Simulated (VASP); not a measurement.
A convergence study with VASP on CrAs (space group P6_3/mmc): one setting is varied, all else stays as given below, so the limit is that of these other settings.

```
CrAs
1.0
    3.60838     0.00000     0.00000
   -1.80419     3.12495     0.00000
    0.00000     0.00000     5.93228
Cr As
2 2
Direct
  0.00000   0.00000   0.00000
  0.00000   0.00000   0.50000
  0.33333   0.66667   0.25000
  0.66667   0.33333   0.75000
```

All values below come from PBEsol GGA, VASP's PBE PAW potentials (set 64) (plane waves; VASP). The tightest run used: 550 eV cut-off, 19×19×10 Γ-centred mesh, first-order Methfessel-Paxton smearing of 0.10 eV, potentials Cr_pv As.

The runs are ferromagnetic (both Cr moments started parallel, at 3 μB each); other spin orders were not tried.

### Question
The settings run are 1×1×1 mesh; 2×2×1 mesh; 3×3×2 mesh; 4×4×2 mesh; 5×5×3 mesh; 6×6×3 mesh; 7×7×4 mesh; 8×8×4 mesh; 9×9×5 mesh; 10×10×5 mesh; 11×11×6 mesh; 12×12×7 mesh; 13×13×7 mesh; 14×14×8 mesh; 15×15×8 mesh; 16×16×9 mesh; 17×17×9 mesh; 18×18×10 mesh; 19×19×10 mesh. From which on does the stress (every component) stay within 0.5 GPa of the tightest run?

### Answer
From 10×10×5 mesh on: it is off by 0.38 there and by no more than 0.5 in any finer run, while 9×9×5 mesh is off by 0.71.
| setting | E (eV/atom) | pressure (GPa) | moment (μB/cell) | irreducible k-points | difference judged (GPa) |
|---|---|---|---|---|---|
| 1×1×1 mesh | -4.7164 | 0.01 | 3.645 | 1 | 23.11 |
| 2×2×1 mesh | -7.6903 | -9.35 | 5.500 | 2 | 11.50 |
| 3×3×2 mesh | -7.7436 | -6.02 | 5.556 | 6 | 1.72 |
| 4×4×2 mesh | -7.7829 | -6.39 | 5.564 | 8 | 2.56 |
| 5×5×3 mesh | -7.7823 | -7.11 | 5.395 | 10 | 0.81 |
| 6×6×3 mesh | -7.7739 | -7.43 | 5.320 | 14 | 0.66 |
| 7×7×4 mesh | -7.7720 | -6.68 | 5.436 | 24 | 1.61 |
| 8×8×4 mesh | -7.7721 | -6.99 | 5.375 | 30 | 0.89 |
| 9×9×5 mesh | -7.7721 | -8.20 | 5.134 | 36 | 0.71 |
| 10×10×5 mesh | -7.7740 | -8.03 | 5.160 | 42 | 0.38 |
| 11×11×6 mesh | -7.7748 | -7.91 | 5.193 | 64 | 0.31 |
| 12×12×7 mesh | -7.7739 | -7.65 | 5.245 | 76 | 0.17 |
| 13×13×7 mesh | -7.7735 | -7.66 | 5.246 | 84 | 0.14 |
| 14×14×8 mesh | -7.7735 | -7.62 | 5.256 | 120 | 0.25 |
| 15×15×8 mesh | -7.7733 | -7.77 | 5.221 | 135 | 0.07 |
| 16×16×9 mesh | -7.7732 | -7.74 | 5.229 | 150 | 0.05 |
| 17×17×9 mesh | -7.7733 | -7.73 | 5.230 | 165 | 0.05 |
| 18×18×10 mesh | -7.7737 | -7.82 | 5.213 | 222 | 0.12 |
| 19×19×10 mesh | -7.7736 | -7.73 | 5.231 | 240 | 0.00 |

Left out are rungs that failed or repeat a setting and relaxations that didn't move; long series are thinned to 24 rows.

The structure comes from a computed database's CrAs entry (P6_3/mmc); how it stands against other phases isn't given here. The cell was not relaxed at this level.
